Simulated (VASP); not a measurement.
Data:

```
SrCl2
1.0
    0.00000     3.12727     3.12727
    3.12727     0.00000     3.12727
    3.12727     3.12727     0.00000
Sr Cl
1 2
Cartesian
  0.00000   0.00000   0.00000
  1.56363   1.56363   1.56363
  4.69090   4.69090   4.69090
```

Level of theory: LDA (Ceperley-Alder, Perdew-Zunger), VASP's LDA PAW potentials (set 64) (plane waves; VASP 6.6.1). Numerical set-up: 500 eV cut-off, 6×6×6 Γ-centred mesh, Gaussian smearing of 0.050 eV, potentials Sr_sv Cl.

Energy and stress use the plane-wave basis of the starting cell.

Problem. The ions, cell shape and volume at an external pressure of 30.0 GPa are relaxed. Give the cell that the relaxation ends in.

Solution. 
```
SrCl2
1.0
    0.00000     3.05320     3.05320
    3.05320     0.00000     3.05320
    3.05320     3.05320     0.00000
Sr Cl
1 2
Direct
  0.00000   0.00000   0.00000
  0.25000   0.25000   0.25000
  0.75000   0.75000   0.75000
```
Space group Fm-3m (225), at a tolerance of 0.03 Å.

Problem. How do energy and volume change from the first to the last step?

Solution. The energy (σ→0) changes by +218.0 meV/atom and the volume by -6.9 %, in 4 ionic steps.

The compound is SrCl2 in the fluorite structure. This run relaxes it under an external pressure of 30 GPa. Symmetry was kept, so distortions that lower it aren't found.
